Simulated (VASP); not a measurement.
# AlGa3Sb4 (Cm) in VASP: settings compared

The runs below take AlGa3Sb4 through relaxation of cell and atoms, with PBEsol, LDA.

Program: VASP 6.6.1. These are calculated values, not measurements. Logs are shortened: lines on timing, memory, paths and dates and some standing lists are left out, and cuts for length are marked.

## 1. Starting point

The structure is monoclinic, space group Cm (No. 8). The conventional cell has a = 14.421 Å, b = 4.348 Å, c = 7.531 Å, α = 90.00°, β = 100.02°, γ = 90.00°. Around Ga (site symmetry m) lie 4 Sb at 2.66 Å. Around Ga (site symmetry m) lie 4 Sb at 2.66 Å. Around Ga (site symmetry m) lie 4 Sb at 2.66 Å. Al (site symmetry m) has 4 Sb at 2.66 Å as nearest neighbours. Around Sb (site symmetry m) lie 3 Ga at 2.66 Å and 1 Al at 2.66 Å. Sb (site symmetry m) has 2 Ga at 2.66 Å and 2 Al at 2.66 Å as nearest neighbours. Around Sb (site symmetry m) lie 4 Ga at 2.66 Å. Sb (site symmetry m) is surrounded by 1 Al at 2.66 Å and 3 Ga at 2.66 Å.

The cell comes from a database or a generator and needn't be the stable form of this composition.

## 2. Relaxation of cell and atoms, PBEsol

Contents of INCAR:

```
PREC     = Accurate       # precision mode
ENCUT    = 600            # plane-wave cutoff, eV
EDIFF    = 1E-7           # SCF threshold, eV
ISMEAR   = 0              # smearing method
SIGMA    = 0.02           # smearing width, eV
LREAL    = False          # projectors in reciprocal space
LASPH    = True           # aspherical terms in the spheres
NELM     = 100            # most SCF steps
ALGO     = Normal         # electronic algorithm
ISIF     = 3              # what is computed and relaxed
LWAVE    = False          # write WAVECAR
LCHARG   = False          # write CHGCAR
GGA      = PS             # functional
IBRION   = 2              # ionic algorithm
NSW      = 60             # ionic steps
EDIFFG   = -0.005         # ionic threshold
KPAR     = 2
```

Contents of KPOINTS:

```
Automatic mesh
0
Gamma
  3 3 2
```

Contents of POSCAR:

```
AlGa3Sb4
1.0
    0.0000000000     -3.0745835300     -3.0745835300
    3.0745835300      6.1491670500     -3.0745835300
    6.1491670500     -3.0745835300      3.0745835300
Ga Al Sb
3 1 4
Direct
    0.7500000000      0.5000000000      0.2500000000
    0.5000000000      0.0000000000      0.5000000000
    0.2500000000      0.5000000000      0.7500000000
    0.0000000000      0.0000000000      0.0000000000
    0.8125000000      0.6250000000      0.9375000000
    0.5625000000      0.1250000000      0.1875000000
    0.3125000000      0.6250000000      0.4375000000
    0.0625000000      0.1250000000      0.6875000000
```

Potentials or basis: VASP PAW PBE potentials, release 64 (Ga_d, Al, Sb).

On the command line:

```bash
$ cat potpaw_PBE.64/Ga_d/POTCAR potpaw_PBE.64/Al/POTCAR potpaw_PBE.64/Sb/POTCAR > POTCAR
$ mpirun -np 2 vasp_std > vasp.out
```

OUTCAR:

```text
PREC = Accurate
   ENCUT = 600
   EDIFF = 1E-7
   ISMEAR = 0
   LREAL = False
   LASPH = True
   NELM = 100
   ISIF = 3
   GGA = PS
   IBRION = 2
   NSW = 60
   EDIFFG = -0.005

 ion  position               nearest neighbor table
   1  0.750  0.500  0.250-   5 2.66   6 2.66   7 2.66   7 2.66
   2  0.500  0.000  0.500-   6 2.66   7 2.66   8 2.66   8 2.66
   3  0.250  0.500  0.750-   7 2.66   8 2.66   5 2.66   5 2.66
   4  0.000  0.000  0.000-   5 2.66   8 2.66   6 2.66   6 2.66
   5  0.812  0.625  0.938-   1 2.66   4 2.66   3 2.66   3 2.66
   6  0.562  0.125  0.188-   1 2.66   2 2.66   4 2.66   4 2.66
   7  0.312  0.625  0.438-   2 2.66   3 2.66   1 2.66   1 2.66
   8  0.062  0.125  0.688-   3 2.66   4 2.66   2 2.66   2 2.66

  LATTYP: Found a base centered monoclinic cell.
 ALAT       =    14.4210750312
 B/A-ratio  =     0.3015113448
 C/A-ratio  =     0.5222329678
 COS(beta)  =    -0.1740776563

  Lattice vectors:

 A1 = (   3.0745835300,   3.0745835200,  -6.1491670600)
 A2 = (   3.0745835300,   6.1491670500,  -3.0745835300)
 A3 = (   6.1491670500,  -3.0745835300,   3.0745835300)

Analysis of symmetry for initial positions (statically):
=====================================================================
 Subroutine PRICEL returns:
 Original cell was already a primitive cell.

 Routine SETGRP: Setting up the symmetry group for a
 base centered monoclinic supercell.

 Subroutine GETGRP returns: Found  2 space group operations
 (whereof  2 operations were pure point group operations)
 out of a pool of  4 trial point group operations.

The static configuration has the point symmetry C_1h.

Analysis of symmetry for dynamics (positions and initial velocities):
=====================================================================
 Subroutine PRICEL returns:
 Original cell was already a primitive cell.

 Routine SETGRP: Setting up the symmetry group for a
 base centered monoclinic supercell.

 Subroutine GETGRP returns: Found  2 space group operations
 (whereof  2 operations were pure point group operations)
 out of a pool of  4 trial point group operations.

The dynamic configuration has the point symmetry C_1h.

 Subroutine INISYM returns: Found  2 space group operations
 (whereof  2 operations are pure point group operations),
 and found     1 'primitive' translations

----------------------------------------------------------------------------------------

[... 92 lines left out ...]
   NFREE  =      1    steps in history (QN), initial steepest desc. (CG)
   ISIF   =      3    stress and relaxation
   ISYM   =      2    0-nonsym 1-usesym 2-fastsym
   POTIM  = 0.5000    time-step for ionic-motion
   TEBEG  =    0.0;   TEEND  =   0.0 temperature during run
   PSTRESS=    0.0 pullay stress
   NELECT =      62.0000    total number of electrons
   NUPDOWN=      -1.0000    fix difference up-down
   EMIN   =  10.00;   EMAX   =-10.00  energy-range for DOS
   EFERMI =   0.00;   METHOD = LEGACY
   ISMEAR =     0;   SIGMA  =   0.02  broadening in eV -4-tet -1-fermi 0-gaus
   EFERMI_NEDOS =   21; number of points for ismear=-14 and -15
   IALGO  =     38    algorithm
   IMIX   =      4    mixing-type and parameters
     AMIX     =   0.40;   BMIX     =  1.00
     AMIX_MAG =   1.60;   BMIX_MAG =  1.00
  volume/ion in A,a.u.               =      29.06       196.14
  Fermi-wavevector in a.u.,A,eV,Ry     =   1.053713  1.991229 15.106706  1.110312
  Thomas-Fermi vector in A             =   2.188846
   LORBIT       =      0    0 simple, 1 ext, 2 COOP (PROOUT), +10 PAW based schemes
   GGA     = PS    functional components
   LHFCALC =     F    Hartree Fock is set to
   AEXX    =    0.0000 exact exchange contribution
   IVDW    =     0    specifies the selected vdW correction
   LEPSILON=     F    determine dielectric tensor
   LRPA    =     F    only Hartree local field effects (RPA)
 conjugate gradient relaxation of ions
 non-spin polarized calculation
 Gauss-broadening in eV      SIGMA  =   0.02
  energy-cutoff  :      600.00
  volume of cell :      232.51
 maximum number of plane-waves:      7776
 NGX is ok and might be reduce to    36
   NGX = 17   NGY = 31   NGZ = 31

--------------------------------------- Ionic step        1  -------------------------------------------

 number of electron      61.9999983 magnetization

 Free energy of the ion-electron system (eV)
  ---------------------------------------------------
  ext. energy  EPLUGINS =         0.00000000
  ---------------------------------------------------
  free energy    TOTEN  =       -32.85787297 eV

  energy without entropy =      -32.85787296  energy(sigma->0) =      -32.85787297

------------------------ aborting loop because EDIFF is reached ----------------------------------------

  FORCE on cell =-STRESS in cart. coord.  units (eV):
  Direction    XX          YY          ZZ          XY          YZ          ZX
  --------------------------------------------------------------------------------------
  -------------------------------------------------------------------------------------
  Total       -1.7046989     -0.1425426     -0.1425426      0.0359354      1.0669581     -0.0359354
  in kB      -11.7465245     -0.9822146     -0.9822146      0.2476190      7.3520607     -0.2476194
  external PRESSURE =      -4.5703179 kB  Pullay stress =       0.0000000 kB
[... 107 lines left out ...]
  FREE ENERGIE OF THE ION-ELECTRON SYSTEM (eV)
  ---------------------------------------------------
  free  energy   TOTEN  =       -32.8763510761 eV

  energy  without entropy=      -32.8763510761  energy(sigma->0) =      -32.87635108

[... ionic steps 4 to 14 ...]

--------------------------------------- Ionic step       15  -------------------------------------------

 number of electron      61.9999987 magnetization

------------------------ aborting loop because EDIFF is reached ----------------------------------------
[... 79 lines left out ...]
--------------------------------------- Ionic step       17  -------------------------------------------

 number of electron      61.9999987 magnetization

 Free energy of the ion-electron system (eV)
  ---------------------------------------------------
  ext. energy  EPLUGINS =         0.00000000
  ---------------------------------------------------
  free energy    TOTEN  =       -32.88504806 eV

  energy without entropy =      -32.88503229  energy(sigma->0) =      -32.88504018

 E-fermi :   4.8155     XC(G=0):  -9.1241

 val. band max:        4.7736948333   @ k =   0.0000   0.0000   0.0000
 cond. band min:       4.8573728394   @ k =   0.0000   0.0000   0.0000
 fundamental gap:      0.0836780061
 Fermi energy:         4.8155338365

 k-point     1 :       0.0000    0.0000    0.0000
  band No.  band energies     occupation
      1     -10.2722      2.00000
      2     -10.2589      2.00000
      3     -10.2578      2.00000
      4     -10.2379      2.00000
      5     -10.2341      2.00000
      6     -10.2277      2.00000
[... 344 lines left out ...]
  FREE ENERGIE OF THE ION-ELECTRON SYSTEM (eV)
  ---------------------------------------------------
  free  energy   TOTEN  =       -32.8850480575 eV

  energy  without entropy=      -32.8850322949  energy(sigma->0) =      -32.88504018

 reached required accuracy - stopping structural energy minimisation
```

Run time: 9.1 min. Hardware: 2 MPI ranks of AMD EPYC 7R13 (Zen 3), shared host; peak memory 0.39 GiB.

What came out:

```yaml
Free_energy: -32.8850 eV
Relaxed_volume: 28.82 Å³/atom
Relaxed_cell: a = 4.418 Å, b = 7.501 Å, c = 7.409 Å, α = 100.22°, β = 90.00°, γ = 107.13°
Space_group_after_relaxing_to_0.05_Å: Cm (No. 8)
Energy_gained_by_relaxing: 3.4 meV/atom
Ionic_steps: 17
Pressure_after_relaxing: 0.0 GPa
Largest_force_after_relaxing: 0.004 eV/Å
Band_gap_on_the_k_mesh: 0.08 eV, direct
```

Forces in eV/Å, atoms in the order of the input:
```
Ga   0.004  0.000  0.000
Ga   0.000  0.002 -0.002
Ga   0.000  0.000  0.000
Al  -0.003  0.001 -0.001
Sb   0.001 -0.001  0.001
Sb  -0.003  0.001 -0.001
Sb   0.002 -0.001  0.001
Sb  -0.001 -0.002  0.002
```

The path:
```csv
step,energy change (eV),largest force (eV/Å),pressure (GPa),volume (Å³)
1,0.0000,0.1116,-0.46,232.51
2,-0.0184,0.1378,0.16,229.72
3,-0.0185,0.1437,0.22,229.48
4,-0.0251,0.0601,0.09,230.03
5,-0.0269,0.0255,-0.01,230.49
6,-0.0269,0.0280,-0.02,230.50
7,-0.0271,0.0213,0.01,230.43
8,-0.0271,0.0211,0.02,230.43
9,-0.0271,0.0073,0.00,230.53
10,-0.0271,0.0082,-0.01,230.56
11,-0.0271,0.0070,0.00,230.55
12,-0.0271,0.0076,-0.01,230.56
13,-0.0271,0.0064,0.00,230.52
14,-0.0272,0.0062,0.01,230.50
15,-0.0272,0.0064,-0.01,230.55
16,-0.0272,0.0062,-0.01,230.56
17,-0.0272,0.0038,0.00,230.53
```

Final structure:
```
Ga Al Sb
1.0
     0.00000   -3.12375   -3.12375
     3.02483    6.15711   -3.03336
     6.01998   -3.05367    3.05367
Ga Al Sb
3 1 4
Direct
  0.75027 0.50055 0.25184
  0.50014 0.00027 0.50090
  0.24980 0.49959 0.75031
  0.00019 0.00039 0.00126
  0.81146 0.62292 0.93643
  0.56267 0.12534 0.18753
  0.31290 0.62580 0.43695
  0.06257 0.12513 0.68478
```

Caveat: the k mesh is coarse (spacing up to 0.50 Å⁻¹), so the values aren't converged; the PAW data sets were made with another functional, which shifts forces and pressure a little; spin-orbit coupling is left out, which moves the levels of the heavy elements; an odd mesh through Γ misses points on the zone boundary, where band edges often lie.

## 3. Relaxation of cell and atoms, PBEsol

Contents of INCAR:

```
SYSTEM = AlGa3Sb4
  PREC = Accurate
  ENCUT = 200
  EDIFF = 1E-6
  ISMEAR = 0
  SIGMA = 0.02
  LREAL = .False.
  LASPH = .True.
  NELM = 80
  ALGO = Normal
  ISIF = 3
  LWAVE = .False.
  LCHARG = .False.
  GGA = PS
  IBRION = 2
  NSW = 60
  EDIFFG = -0.01
  KPAR = 2
```

Contents of KPOINTS:

```
regular mesh
0
Gamma
  8 8 5
  0 0 0
```

POSCAR is that of step 2.

Potentials or basis: VASP PAW PBE potentials, release 64 (Ga_d, Al, Sb).

On the command line:

```bash
$ cat potpaw_PBE.64/Ga_d/POTCAR potpaw_PBE.64/Al/POTCAR potpaw_PBE.64/Sb/POTCAR > POTCAR
$ mpirun -np 2 vasp_std > vasp.out
```

Wall time 12 min (2 MPI ranks of Intel Xeon Platinum 8488C (Sapphire Rapids), shared host); peak memory 0.28 GiB.

The run converged, but a check on its numbers failed (symmetry, net force, bounds or a known fault of this set-up), so they aren't taken as properties of the crystal.

Caveat: the cutoff lies under the usual one of these potentials, so the numbers hold a large basis-set error; the PAW data sets were made with another functional, which shifts forces and pressure a little; spin-orbit coupling is left out, which moves the levels of the heavy elements; an odd mesh through Γ misses points on the zone boundary, where band edges often lie.

## 4. Relaxation of cell and atoms, LDA

Contents of INCAR:

```
SYSTEM = AlGa3Sb4
PREC = Accurate
ENCUT = 300
EDIFF = 1E-7
ISMEAR = 0
SIGMA = 0.02
LREAL = .False.
LASPH = .True.
NELM = 100
ALGO = Normal
ISIF = 3
LWAVE = .False.
LCHARG = .False.
GGA = CA
IBRION = 2
NSW = 40
EDIFFG = -0.02
KPAR = 2
```

Contents of KPOINTS:

```
Automatic mesh
0
Gamma
  4 4 3
  0 0 0
```

POSCAR is that of step 3.

Potentials or basis: VASP PAW LDA potentials, release 64 (Ga_d, Al, Sb).

On the command line:

```bash
$ cat potpaw_LDA.64/Ga_d/POTCAR potpaw_LDA.64/Al/POTCAR potpaw_LDA.64/Sb/POTCAR > POTCAR
$ mpirun -np 2 vasp_std > vasp.out
```

It took 90 s on 2 MPI ranks of Intel Xeon 6975P-C (Granite Rapids), shared host; peak memory 0.22 GiB.

These settings aren't checked as converged: the numbers below hold their error.

Results:

```
Free energy                            : -35.1445 eV
Relaxed volume                         : 27.99 Å³/atom
Relaxed cell                           : a = 4.323 Å, b = 7.433 Å, c = 7.404 Å, α = 99.91°, β = 90.00°, γ = 106.91°
Space group after relaxing (to 0.05 Å) : Cm (No. 8)
Energy gained by relaxing              : 7.6 meV/atom
Ionic steps                            : 6
Largest force after relaxing           : 0.017 eV/Å
Band gap on the k mesh                 : 0.21 eV, direct
```

Caveat: the cutoff is under 1.25 times the usual one of these potentials, so pressure, stress and relaxed cells hold a basis-set (Pulay) error; spin-orbit coupling is left out, which moves the levels of the heavy elements; an odd mesh through Γ misses points on the zone boundary, where band edges often lie.
